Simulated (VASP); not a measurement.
Calculation: r2SCAN meta-GGA, VASP's PBE PAW potentials (set 64) (plane waves; VASP).

Gaps are without spin-orbit coupling.

```yaml
volume_per_atom: 22.69 Å^3/atom
band gap (over mesh and band path): 2.37 eV
smallest direct gap (over mesh and band path): 4.03 eV
```

Problem. Which relaxed crystal gives these values?
(A) MoTe2, P6_3/mmc (194)
(B) BeTe, F-43m (216)
(C) Al2O3, R-3 (148)
(D) SrZn2As2, P-3m1 (164)

Solution. B, BeTe, F-43m (216)
